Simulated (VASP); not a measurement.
VASP input:

KPOINTS:
```
Automatic mesh
0
Gamma
6 6 6
0 0 0
```

INCAR:
```
SYSTEM = PbSe
PREC = Accurate
ENCUT = 400
EDIFF = 1E-6
NELM = 100
ALGO = Normal
LREAL = .FALSE.
LASPH = .TRUE.
ISMEAR = 0
SIGMA = 0.05
GGA = PE
LMAXMIX = 4
LWAVE = .FALSE.
LCHARG = .FALSE.
ISIF = 2
```

### POSCAR
```
PbSe
1
    0.0000000000     3.0600000000     3.0600000000
    3.0600000000     0.0000000000     3.0600000000
    3.0600000000     3.0600000000     0.0000000000
Pb Se
1 1
Cartesian
  0.0000000000   0.0000000000   0.0000000000
  0.5000000000   0.5000000000   0.5000000000
```

POTCAR, in this order: Pb_d Se (PBE.64 set). Program: vasp_std.

The run wrote:

standard output:
```
 POSCAR found type information on POSCAR PbSe
 POSCAR found :  2 types and       2 ions
 Reading from existing POTCAR
 Reading from existing POTCAR
 LDA part: xc-table for (Slater+PW92), standard interpolation

 -----------------------------------------------------------------------------
|                                                                             |
|           W    W    AA    RRRRR   N    N  II  N    N   GGGG   !!!           |
|           W    W   A  A   R    R  NN   N  II  NN   N  G    G  !!!           |
|           W    W  A    A  R    R  N N  N  II  N N  N  G       !!!           |
|           W WW W  AAAAAA  RRRRR   N  N N  II  N  N N  G  GGG   !            |
|           WW  WW  A    A  R   R   N   NN  II  N   NN  G    G                |
|           W    W  A    A  R    R  N    N  II  N    N   GGGG   !!!           |
|                                                                             |
|     The distance between some ions is very small. Please check the          |
|     nearest-neighbor list in the OUTCAR file.                               |
|     I HOPE YOU KNOW WHAT YOU ARE DOING!                                     |
|                                                                             |
 -----------------------------------------------------------------------------

 POSCAR, INCAR and KPOINTS ok, starting setup
 WAVECAR not read
 entering main loop
       N       E                     dE             d eps       ncg     rms          rms(c)
DAV:   1     0.445814370453E+03    0.44581E+03   -0.10447E+04   914   0.139E+03
DAV:   2     0.301663682002E+03   -0.14415E+03   -0.14209E+03   968   0.373E+02
DAV:   3     0.286903986813E+03   -0.14760E+02   -0.14554E+02  1226   0.126E+02
DAV:   4     0.286104661050E+03   -0.79933E+00   -0.79899E+00  1330   0.289E+01
DAV:   5     0.286088788601E+03   -0.15872E-01   -0.15872E-01  1266   0.365E+00    0.330E+02
DAV:   6     0.289988023269E+03    0.38992E+01   -0.15183E+00  1112   0.992E+00    0.212E+02
DAV:   7     0.291924748287E+03    0.19367E+01   -0.37459E+00  1116   0.149E+01    0.340E+00
DAV:   8     0.292004624623E+03    0.79876E-01   -0.60524E-01   928   0.585E+00    0.556E+00
DAV:   9     0.292002928609E+03   -0.16960E-02   -0.48898E-02  1188   0.192E+00    0.245E+00
DAV:  10     0.292002608012E+03   -0.32060E-03   -0.45757E-03  1302   0.506E-01    0.218E+00
DAV:  11     0.292002820366E+03    0.21235E-03   -0.92028E-04  1070   0.256E-01    0.936E-02
DAV:  12     0.292002820653E+03    0.28725E-06   -0.13107E-04  1294   0.941E-02    0.285E-01
DAV:  13     0.292002822960E+03    0.23073E-05   -0.18799E-05   968   0.331E-02    0.943E-02
DAV:  14     0.292002823559E+03    0.59894E-06   -0.35230E-06  1060   0.141E-02
   1 F= 0.29200282E+03 E0= 0.29200481E+03  d E =-.396976E-02
```

### OUTCAR
```
------------------------ aborting loop because EDIFF is reached ----------------------------------------
  FORCE on cell =-STRESS in cart. coord.  units (eV):
  Direction    XX          YY          ZZ          XY          YZ          ZX
  --------------------------------------------------------------------------------------
  Total      290.8071966    290.8071966    290.8071966    292.3719918    292.3719918    292.3719918
  in kB     8130.5786843   8130.5786843   8130.5786843   8174.3282563   8174.3282563   8174.3282563
  external PRESSURE =    8130.5786843 kB  Pullay stress =       0.0000000 kB
  volume of cell :       57.31
      direct lattice vectors                 reciprocal lattice vectors
     0.000000000  3.060000000  3.060000000    -0.163398693  0.163398693  0.163398693
     3.060000000  0.000000000  3.060000000     0.163398693 -0.163398693  0.163398693
     3.060000000  3.060000000  0.000000000     0.163398693  0.163398693 -0.163398693
  FREE ENERGIE OF THE ION-ELECTRON SYSTEM (eV)
  ---------------------------------------------------
  free  energy   TOTEN  =       292.0028235590 eV

  energy  without entropy=      292.0067933198  energy(sigma->0) =      292.00480844
```
(Selected blocks of OUTCAR.)

### Question
From input and log, find the fault in this run and mend it.

### Answer
The cause: fractional coordinates stand under the word Cartesian. The run ends without an error. Against the sound run, the energy per atom (σ→0) rises by 150.093 eV/atom; the pressure goes up by 810.68 GPa; the band gap falls by 0.29 eV. To mend it, correct POSCAR.
File POSCAR:
```
PbSe
1
    0.0000000000     3.0600000000     3.0600000000
    3.0600000000     0.0000000000     3.0600000000
    3.0600000000     3.0600000000     0.0000000000
Pb Se
1 1
Direct
  0.0000000000   0.0000000000   0.0000000000
  0.5000000000   0.5000000000   0.5000000000
```
The mended run (PBE GGA, plane waves, VASP's PBE PAW potentials (set 64)) converges, and its OSZICAR ends with
```
   1 F= -.81805950E+01 E0= -.81805949E+01  d E =-.228308E-06
```

The compound is PbSe in the rock salt structure. The cell was not relaxed at this level, atoms are displaced from their ideal sites.
